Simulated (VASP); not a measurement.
Calculation: PBE GGA, VASP's PBE PAW potentials (set 64) (plane waves; VASP 6.6.1).

Input for VASP

### POSCAR
```
InZn35O36
1
    4.9323206973    -8.5430314063     0.0000000000
    4.9323206973     8.5430314063     0.0000000000
    0.0000000000     0.0000000000    10.5847754337
Zn O In
35 36 1
Direct
  0.2222220000   0.1111110000   0.2500000000
  0.1111110000   0.2222220000   0.0000000000
  0.2222220000   0.1111110000   0.7500000000
  0.1111110000   0.2222220000   0.5000000000
  0.2222220000   0.4444440000   0.2500000000
  0.1111110000   0.5555560000   0.0000000000
  0.2222220000   0.4444440000   0.7500000000
  0.1111110000   0.5555560000   0.5000000000
  0.2222220000   0.7777780000   0.2500000000
  0.1111110000   0.8888890000   0.0000000000
  0.2222220000   0.7777780000   0.7500000000
  0.1111110000   0.8888890000   0.5000000000
  0.5555560000   0.1111110000   0.2500000000
  0.4444440000   0.2222220000   0.0000000000
  0.5555560000   0.1111110000   0.7500000000
  0.4444440000   0.2222220000   0.5000000000
  0.5555560000   0.4444440000   0.2500000000
  0.4444440000   0.5555560000   0.0000000000
  0.5555560000   0.4444440000   0.7500000000
  0.5555560000   0.7777780000   0.2500000000
  0.4444440000   0.8888890000   0.0000000000
  0.5555560000   0.7777780000   0.7500000000
  0.4444440000   0.8888890000   0.5000000000
  0.8888890000   0.1111110000   0.2500000000
  0.7777780000   0.2222220000   0.0000000000
  0.8888890000   0.1111110000   0.7500000000
  0.7777780000   0.2222220000   0.5000000000
  0.8888890000   0.4444440000   0.2500000000
  0.7777780000   0.5555560000   0.0000000000
  0.8888890000   0.4444440000   0.7500000000
  0.7777780000   0.5555560000   0.5000000000
  0.8888890000   0.7777780000   0.2500000000
  0.7777780000   0.8888890000   0.0000000000
  0.8888890000   0.7777780000   0.7500000000
  0.7777780000   0.8888890000   0.5000000000
  0.2222220000   0.1111110000   0.4410000000
  0.1111110000   0.2222220000   0.1910000000
  0.2222220000   0.1111110000   0.9410000000
  0.1111110000   0.2222220000   0.6910000000
  0.2230370000   0.4445880000   0.4365480000
  0.1111110000   0.5555560000   0.1910000000
  0.2222220000   0.4444440000   0.9410000000
  0.1111110000   0.5555560000   0.6910000000
  0.2222220000   0.7777780000   0.4410000000
  0.1111110000   0.8888890000   0.1910000000
  0.2222220000   0.7777780000   0.9410000000
  0.1111110000   0.8888890000   0.6910000000
  0.5555560000   0.1111110000   0.4410000000
  0.4444440000   0.2222220000   0.1910000000
  0.5555560000   0.1111110000   0.9410000000
  0.4444440000   0.2222220000   0.6910000000
  0.5520270000   0.4441260000   0.4382520000
  0.4444440000   0.5555560000   0.1910000000
  0.5555560000   0.4444440000   0.9410000000
  0.4470010000   0.5578400000   0.6929260000
  0.5553270000   0.7725700000   0.4416310000
  0.4444440000   0.8888890000   0.1910000000
  0.5555560000   0.7777780000   0.9410000000
  0.4444440000   0.8888890000   0.6910000000
  0.8888890000   0.1111110000   0.4410000000
  0.7777780000   0.2222220000   0.1910000000
  0.8888890000   0.1111110000   0.9410000000
  0.7777780000   0.2222220000   0.6910000000
  0.8888890000   0.4444440000   0.4410000000
  0.7777780000   0.5555560000   0.1910000000
  0.8888890000   0.4444440000   0.9410000000
  0.7777780000   0.5555560000   0.6910000000
  0.8888890000   0.7777780000   0.4410000000
  0.7777780000   0.8888890000   0.1910000000
  0.8888890000   0.7777780000   0.9410000000
  0.7777780000   0.8888890000   0.6910000000
  0.4398020000   0.5552580000   0.4992950000
```

**INCAR**
```
ALGO=Fast
EDIFF=1E-5
EDIFFG=-0.03
ENCUT=400
GGA=PE
IBRION=2
ISIF=2
ISMEAR=0
ISPIN=2
ISYM=0
LASPH=.True.
LCHARG=.False.
LMAXMIX=4
LORBIT=10
LREAL=Auto
LWAVE=.True.
MAGMOM=72*0.0139
NELM=100
NELMIN=4
NSW=60
NUPDOWN=1
PREC=Normal
SIGMA=0.05
SYSTEM=InZn35O36
```

File KPOINTS:
```
Automatic mesh
0
Gamma
1 1 1
0 0 0
```

POTCAR, in this order: Zn O In (PBE.64 set). Program: vasp_gam.

Output of the run:

File OSZICAR:
```
...
RMM:   7    -0.321550997263E+03    0.12897E-04   -0.71310E-05  1317   0.180E-02    0.204E-02
RMM:   8    -0.321551001466E+03   -0.42036E-05   -0.27800E-05  1018   0.809E-03
   6 F= -.32155100E+03 E0= -.32155100E+03  d E =-.304164E-01  mag=     1.0000
       N       E                     dE             d eps       ncg     rms          rms(c)
DAV:   1    -0.321547149861E+03    0.38474E-02   -0.37712E+00  1600   0.370E+00    0.387E-01
RMM:   2    -0.321555127857E+03   -0.79780E-02   -0.87968E-02  1536   0.609E-01    0.274E-01
RMM:   3    -0.321555596888E+03   -0.46903E-03   -0.10832E-02  1536   0.224E-01    0.138E-01
RMM:   4    -0.321555520372E+03    0.76516E-04   -0.11925E-03  1559   0.799E-02    0.955E-02
RMM:   5    -0.321555466159E+03    0.54214E-04   -0.33655E-04  1532   0.426E-02    0.401E-02
RMM:   6    -0.321555475029E+03   -0.88703E-05   -0.95289E-05  1398   0.185E-02
   7 F= -.32155548E+03 E0= -.32155548E+03  d E =-.348899E-01  mag=     1.0000
       N       E                     dE             d eps       ncg     rms          rms(c)
DAV:   1    -0.321556810609E+03   -0.13445E-02   -0.28788E+00  1640   0.325E+00    0.301E-01
RMM:   2    -0.321561623965E+03   -0.48134E-02   -0.52313E-02  1536   0.469E-01    0.205E-01
RMM:   3    -0.321561850296E+03   -0.22633E-03   -0.59640E-03  1536   0.170E-01    0.105E-01
RMM:   4    -0.321561800411E+03    0.49885E-04   -0.68518E-04  1543   0.614E-02    0.665E-02
RMM:   5    -0.321561775502E+03    0.24909E-04   -0.18923E-04  1534   0.320E-02    0.255E-02
RMM:   6    -0.321561780326E+03   -0.48242E-05   -0.52339E-05  1241   0.141E-02
   8 F= -.32156178E+03 E0= -.32156178E+03  d E =-.630530E-02  mag=     1.0000
       N       E                     dE             d eps       ncg     rms          rms(c)
DAV:   1    -0.321556181204E+03    0.55943E-02   -0.36644E+00  1624   0.367E+00    0.338E-01
RMM:   2    -0.321562296086E+03   -0.61149E-02   -0.66477E-02  1536   0.528E-01    0.230E-01
RMM:   3    -0.321562583703E+03   -0.28762E-03   -0.75777E-03  1536   0.191E-01    0.118E-01
RMM:   4    -0.321562519561E+03    0.64143E-04   -0.87575E-04  1544   0.695E-02    0.755E-02
RMM:   5    -0.321562487306E+03    0.32255E-04   -0.24399E-04  1535   0.362E-02    0.288E-02
RMM:   6    -0.321562493569E+03   -0.62632E-05   -0.68369E-05  1364   0.161E-02
   9 F= -.32156249E+03 E0= -.32156249E+03  d E =-.701854E-02  mag=     1.0000
       N       E                     dE             d eps       ncg     rms          rms(c)
DAV:   1    -0.321562124972E+03    0.36233E-03   -0.54377E-01  1672   0.141E+00    0.126E-01
RMM:   2    -0.321562993605E+03   -0.86863E-03   -0.94570E-03  1536   0.199E-01    0.848E-02
RMM:   3    -0.321563033371E+03   -0.39765E-04   -0.10736E-03  1536   0.719E-02    0.429E-02
RMM:   4    -0.321563023151E+03    0.10219E-04   -0.11798E-04  1433   0.251E-02    0.284E-02
RMM:   5    -0.321563018358E+03    0.47927E-05   -0.34596E-05  1051   0.133E-02
  10 F= -.32156302E+03 E0= -.32156302E+03  d E =-.754333E-02  mag=     1.0000
       N       E                     dE             d eps       ncg     rms          rms(c)
DAV:   1    -0.321562785211E+03    0.23794E-03   -0.22961E+00  1624   0.288E+00    0.252E-01
RMM:   2    -0.321565789660E+03   -0.30044E-02   -0.33281E-02  1536   0.371E-01    0.151E-01
RMM:   3    -0.321565912172E+03   -0.12251E-03   -0.38677E-03  1536   0.134E-01    0.775E-02
RMM:   4    -0.321565877055E+03    0.35117E-04   -0.44544E-04  1541   0.482E-02    0.477E-02
RMM:   5    -0.321565861089E+03    0.15966E-04   -0.12667E-04  1482   0.247E-02    0.141E-02
RMM:   6    -0.321565864000E+03   -0.29109E-05   -0.33477E-05  1061   0.116E-02
  11 F= -.32156586E+03 E0= -.32156586E+03  d E =-.284564E-02  mag=     1.0000
       N       E                     dE             d eps       ncg     rms          rms(c)
DAV:   1    -0.321565856367E+03    0.47221E-05   -0.91242E-03  1760   0.183E-01    0.175E-02
RMM:   2    -0.321565870370E+03   -0.14003E-04   -0.15386E-04  1460   0.252E-02    0.107E-02
RMM:   3    -0.321565871133E+03   -0.76299E-06   -0.18332E-05   933   0.923E-03    0.606E-03
RMM:   4    -0.321565871022E+03    0.11084E-06   -0.27198E-06   882   0.461E-03
  12 F= -.32156587E+03 E0= -.32156587E+03  d E =-.285266E-02  mag=     1.0000
       N       E                     dE             d eps       ncg     rms          rms(c)
DAV:   1    -0.321565316440E+03    0.55469E-03   -0.12130E+00  1584   0.209E+00    0.179E-01
RMM:   2    -0.321567395479E+03   -0.20790E-02   -0.23007E-02  1536   0.308E-01    0.117E-01
RMM:   3    -0.321567515001E+03   -0.11952E-03   -0.28849E-03  1536   0.113E-01    0.618E-02
RMM:   4    -0.321567496448E+03    0.18553E-04   -0.29546E-04  1519   0.383E-02    0.443E-02
RMM:   5    -0.321567480815E+03    0.15633E-04   -0.97520E-05  1393   0.216E-02    0.161E-02
RMM:   6    -0.321567482701E+03   -0.18859E-05   -0.22768E-05   980   0.959E-03
  13 F= -.32156748E+03 E0= -.32156748E+03  d E =-.161168E-02  mag=     1.0000
       N       E                     dE             d eps       ncg     rms          rms(c)
DAV:   1    -0.321567059806E+03    0.42101E-03   -0.32650E-01  1600   0.109E+00    0.930E-02
RMM:   2    -0.321567637279E+03   -0.57747E-03   -0.63748E-03  1536   0.161E-01    0.624E-02
RMM:   3    -0.321567669241E+03   -0.31961E-04   -0.79189E-04  1532   0.595E-02    0.341E-02
RMM:   4    -0.321567663531E+03    0.57096E-05   -0.82767E-05  1377   0.203E-02
  14 F= -.32156766E+03 E0= -.32156766E+03  d E =-.179251E-02  mag=     1.0000
       N       E                     dE             d eps       ncg     rms          rms(c)
DAV:   1    -0.321567183967E+03    0.48527E-03   -0.86106E-01  1584   0.177E+00    0.141E-01
RMM:   2    -0.321568624775E+03   -0.14408E-02   -0.15454E-02  1536   0.250E-01    0.719E-02
RMM:   3    -0.321568708583E+03   -0.83808E-04   -0.18721E-03  1536   0.931E-02    0.415E-02
RMM:   4    -0.321568703647E+03    0.49366E-05   -0.19962E-04  1487   0.318E-02    0.288E-02
RMM:   5    -0.321568695806E+03    0.78410E-05   -0.52635E-05  1263   0.166E-02
  15 F= -.32156870E+03 E0= -.32156870E+03  d E =-.103227E-02  mag=     1.0000
       N       E                     dE             d eps       ncg     rms          rms(c)
DAV:   1    -0.321566276632E+03    0.24270E-02   -0.14584E+00  1584   0.230E+00    0.187E-01
RMM:   2    -0.321568751310E+03   -0.24747E-02   -0.26535E-02  1536   0.327E-01    0.985E-02
RMM:   3    -0.321568899373E+03   -0.14806E-03   -0.32174E-03  1536   0.122E-01    0.544E-02
RMM:   4    -0.321568891983E+03    0.73897E-05   -0.33729E-04  1508   0.403E-02    0.393E-02
RMM:   5    -0.321568878818E+03    0.13165E-04   -0.91616E-05  1395   0.207E-02    0.116E-02
RMM:   6    -0.321568880874E+03   -0.20558E-05   -0.21366E-05   967   0.946E-03
  16 F= -.32156888E+03 E0= -.32156888E+03  d E =-.121734E-02  mag=     1.0000
       N       E                     dE             d eps       ncg     rms          rms(c)
DAV:   1    -0.321568764550E+03    0.11427E-03   -0.11982E-01  1616   0.659E-01    0.533E-02
RMM:   2    -0.321568959274E+03   -0.19472E-03   -0.20941E-03  1536   0.926E-02    0.265E-02
RMM:   3    -0.321568971092E+03   -0.11818E-04   -0.25545E-04  1466   0.343E-02    0.144E-02
RMM:   4    -0.321568970458E+03    0.63375E-06   -0.26238E-05   997   0.113E-02
  17 F= -.32156897E+03 E0= -.32156897E+03  d E =-.130693E-02  mag=     1.0000
       N       E                     dE             d eps       ncg     rms          rms(c)
DAV:   1    -0.321568022479E+03    0.94861E-03   -0.79555E-01  1584   0.171E+00    0.145E-01
RMM:   2    -0.321569330657E+03   -0.13082E-02   -0.14124E-02  1536   0.240E-01    0.837E-02
RMM:   3    -0.321569402250E+03   -0.71593E-04   -0.17226E-03  1536   0.892E-02    0.435E-02
RMM:   4    -0.321569393946E+03    0.83038E-05   -0.17794E-04  1449   0.299E-02    0.310E-02
RMM:   5    -0.321569385774E+03    0.81724E-05   -0.53296E-05  1254   0.161E-02
  18 F= -.32156939E+03 E0= -.32156939E+03  d E =-.415316E-03  mag=     1.0000
```

**OUTCAR**
```
------------------------ aborting loop because EDIFF is reached ----------------------------------------
  FORCE on cell =-STRESS in cart. coord.  units (eV):
  Direction    XX          YY          ZZ          XY          YZ          ZX
  --------------------------------------------------------------------------------------
  Total      -12.1260314    -11.6227210    -15.7270364      0.0102284     -0.0041474      0.0059236
  in kB      -21.7798215    -20.8758150    -28.2476629      0.0183715     -0.0074492      0.0106394
  external PRESSURE =     -23.6344332 kB  Pullay stress =       0.0000000 kB
  volume of cell :      892.02
      direct lattice vectors                 reciprocal lattice vectors
     4.932320697 -8.543031406  0.000000000     0.101372159 -0.058527234  0.000000000
     4.932320697  8.543031406  0.000000000     0.101372159  0.058527234  0.000000000
     0.000000000  0.000000000 10.584775434     0.000000000  0.000000000  0.094475316
  FREE ENERGIE OF THE ION-ELECTRON SYSTEM (eV)
  ---------------------------------------------------
  free  energy   TOTEN  =      -321.5693857741 eV

  energy  without entropy=     -321.5693857741  energy(sigma->0) =     -321.56938577

 total charge

# of ion       s       p       d       tot
------------------------------------------
    1        0.446   0.457   9.893  10.796
    2        0.448   0.459   9.893  10.799
    3        0.447   0.455   9.892  10.793
    4        0.451   0.461   9.892  10.805
    5        0.449   0.461   9.893  10.803
    6        0.448   0.459   9.893  10.799
    7        0.449   0.455   9.890  10.795
    8        0.451   0.461   9.892  10.804
    9        0.446   0.457   9.893  10.796
   10        0.446   0.455   9.892  10.793
   11        0.447   0.455   9.892  10.793
   12        0.448   0.454   9.890  10.792
   13        0.447   0.458   9.893  10.798
   14        0.448   0.459   9.893  10.799
   15        0.447   0.455   9.891  10.793
   16        0.451   0.461   9.892  10.804
   17        0.449   0.460   9.893  10.803
   18        0.445   0.449   9.889  10.784
   19        0.449   0.455   9.890  10.795
   20        0.449   0.460   9.893  10.803
   21        0.448   0.458   9.893  10.799
   22        0.449   0.455   9.890  10.795
   23        0.451   0.461   9.892  10.804
   24        0.447   0.458   9.893  10.799
   25        0.446   0.455   9.892  10.793
   26        0.447   0.455   9.891  10.793
   27        0.447   0.458   9.894  10.799
   28        0.447   0.458   9.893  10.799
   29        0.448   0.459   9.893  10.799
   30        0.447   0.455   9.891  10.793
   31        0.451   0.461   9.892  10.804
   32        0.446   0.457   9.893  10.796
   33        0.448   0.459   9.893  10.799
   34        0.447   0.455   9.892  10.793
   35        0.451   0.461   9.892  10.804
   36        1.576   3.457   0.000   5.032
   37        1.575   3.464   0.000   5.038
   38        1.575   3.461   0.000   5.035
   39        1.576   3.456   0.000   5.032
   40        1.585   3.442   0.000   5.027
   41        1.575   3.464   0.000   5.038
   42        1.575   3.459   0.000   5.034
   43        1.576   3.456   0.000   5.032
   44        1.576   3.457   0.000   5.032
   45        1.575   3.461   0.000   5.035
   46        1.575   3.461   0.000   5.035
   47        1.575   3.458   0.000   5.033
   48        1.575   3.467   0.000   5.041
   49        1.575   3.464   0.000   5.038
   50        1.575   3.460   0.000   5.035
   51        1.576   3.456   0.000   5.032
   52        1.585   3.442   0.000   5.027
   53        1.576   3.451   0.000   5.027
   54        1.575   3.459   0.000   5.034
   55        1.585   3.436   0.000   5.021
   56        1.585   3.442   0.000   5.027
   57        1.575   3.464   0.000   5.038
   58        1.575   3.459   0.000   5.034
   59        1.576   3.456   0.000   5.032
   60        1.575   3.467   0.000   5.041
   61        1.574   3.460   0.000   5.035
   62        1.575   3.460   0.000   5.035
   63        1.575   3.457   0.000   5.033
   64        1.575   3.466   0.000   5.041
   65        1.575   3.464   0.000   5.038
   66        1.575   3.460   0.000   5.035
   67        1.576   3.456   0.000   5.032
   68        1.576   3.457   0.000   5.032
   69        1.575   3.464   0.000   5.038
   70        1.575   3.461   0.000   5.035
   71        1.576   3.456   0.000   5.032
   72        1.059   1.413   0.492   2.965
--------------------------------------------------
tot         73.484 141.902 346.716 562.102

 magnetization (x)

# of ion       s       p       d       tot
------------------------------------------
    1        0.008   0.000  -0.001   0.008
    2        0.008   0.000  -0.001   0.008
    3        0.008   0.000  -0.001   0.008
    4        0.009   0.000  -0.001   0.009
    5        0.008   0.000  -0.000   0.008
    6        0.008   0.000  -0.001   0.008
    7        0.009   0.000  -0.001   0.009
    8        0.009   0.000  -0.001   0.009
    9        0.008   0.000  -0.001   0.008
...
```
(Selected blocks of OUTCAR.)

File CONTCAR:
```
InZn35O36
   1.00000000000000
     4.9323206972999998   -8.5430314063000008    0.0000000000000000
     4.9323206972999998    8.5430314063000008    0.0000000000000000
     0.0000000000000000    0.0000000000000000   10.5847754337000008
  Zn              O               In
    35    36     1
Direct
     0.2218621414877544    0.1103984784842192    0.2505212804612356
     0.1100931676421991    0.2198530396874726    0.0003497382864503
     0.2220265799875768    0.1106544421328609    0.7508690482176965
     0.1059080330205380    0.2157283241183190    0.5016702683248266
     0.2174522145462778    0.4420570744303465    0.2429998463252912
     0.1100287359148742    0.5569128254726892    0.0003298805865549
     0.2163814332218563    0.4416064160996556    0.7566948901751870
     0.1058220912649972    0.5567071575127727    0.5016712238342773
     0.2219614087753032    0.7781042628011015    0.2505232901415280
     0.1111918009354270    0.8889047366529057    0.0010449198358484
     0.2221161841680631    0.7780942147360372    0.7508893866324967
     0.1110825460601896    0.8887440323710595    0.5007064548776898
     0.5561859345782252    0.1114109936545802    0.2494978862685747
     0.4432221614152491    0.2199554645277633    0.0004150893066355
     0.5559020850326890    0.1112619321590223    0.7510008663214028
     0.4429968455481050    0.2159819488912967    0.5017393517036520
     0.5576744252237353    0.4421160608050893    0.2432877060452784
     0.4444290427633268    0.5556068192597162    0.0030037398569205
     0.5584096331046178    0.4416121502554207    0.7565329315654249
     0.5578688474229948    0.7822018681049150    0.2433867983341736
     0.4432849463599000    0.8899407751269394    0.0004880877021225
     0.5584745237464621    0.7834549358150892    0.7565079273402928
     0.4430627165961270    0.8936177386326657    0.5017735286851202
     0.8885235673398117    0.1113201926102573    0.2495540082802486
     0.7778586159198191    0.2222766995923214    0.0002422618315454
     0.8887900364383181    0.1112245570168326    0.7509539310308863
     0.7776674252132693    0.2220557303637583    0.5011874621490264
     0.8885084277221339    0.4439064377381690    0.2494777526455943
     0.7800368102134834    0.5568107042902865    0.0004292835142039
     0.8887308970947239    0.4442529508267566    0.7508647509990508
     0.7834243201117685    0.5567987848604266    0.5017501518710969
     0.8896783624109194    0.7781811655920436    0.2505168869418913
     0.7801072149616048    0.8899380074194144    0.0004557990989947
     0.8894874391931900    0.7780773148888896    0.7510383490078929
     0.7836430036347564    0.8932641013459193    0.5018772852597713
     0.2224013177404048    0.1115866824816165    0.4403128865213762
     0.1103190584608692    0.2202687568595346    0.1894492887506611
     0.2220460827075811    0.1106289283656007    0.9394493084465368
     0.1117833661079014    0.2230570689750302    0.6901605883099533
     0.2099472873448610    0.4382301228241997    0.4354448749388219
     0.1103116775573713    0.5567002703828181    0.1894200011056227
     0.2221034842635898    0.4443933547886905    0.9442244670046932
     0.1117097648942401    0.5554721326069991    0.6901677374154657
     0.2224169897462284    0.7773287661518354    0.4403264111800461
     0.1111938871166479    0.8888981691897506    0.1904131855074887
     0.2221186231054586    0.7780743326112131    0.9395150313832872
     0.1111780536779455    0.8889156135370717    0.6895777852356707
     0.5567665553831860    0.1117079996513994    0.4388692141615310
     0.4432410354596630    0.2203538740105092    0.1894983471729422
     0.5558412732568807    0.1112683977719283    0.9395454700688354
     0.4447049780310330    0.2230034939839112    0.6902313183624671
     0.5608403216106062    0.4386923350588036    0.4357340695225846
     0.4442805150792458    0.5554726127303014    0.1955499200381616
     0.5555566279923962    0.4444470430128317    0.9441173515724526
     0.4442530324885597    0.5554822920560882    0.6996645689960257
     0.5610151624473120    0.7888815798610985    0.4357299632922454
     0.4433916119341764    0.8895517466404274    0.1895565568312267
     0.5556408439994984    0.7778103759535591    0.9441040684248231
     0.4447554556483673    0.8883889124062446    0.6902572570783660
     0.8878906022395419    0.1113577449715291    0.4389016107847953
     0.7778345995599717    0.2222849971665863    0.1894981929971916
     0.8888134632519854    0.1112194571905900    0.9394537790012585
     0.7778496416386351    0.2222611070565512    0.6900656197298485
     0.8877550601091989    0.4429667925664678    0.4388570658358519
     0.7794728660510657    0.5567313139709583    0.1895311448209432
     0.8887422974320068    0.4442465509700144    0.9393991663795010
     0.7769593480545091    0.5554904456852401    0.6902558446233604
     0.8883257615179144    0.7774102467052547    0.4403226908511477
     0.7796004418729693    0.8895419473870089    0.1895254559359796
     0.8894345244684775    0.7780330737801890    0.9396164587608954
     0.7770875538748411    0.8882653796938383    0.6903130366089368
     0.4434952148045714    0.5551477426673018    0.4993401988901998
```

At this cut-off the stress carries a Pulay error, which pulls relaxed volumes low. The supercell is sampled at Γ alone, which is coarse: total energies, pressure and levels can be off, energies of defects by several tenths of an eV.

The cell is a supercell with a defect, built from ZnO (wurtzite): In_Zn.
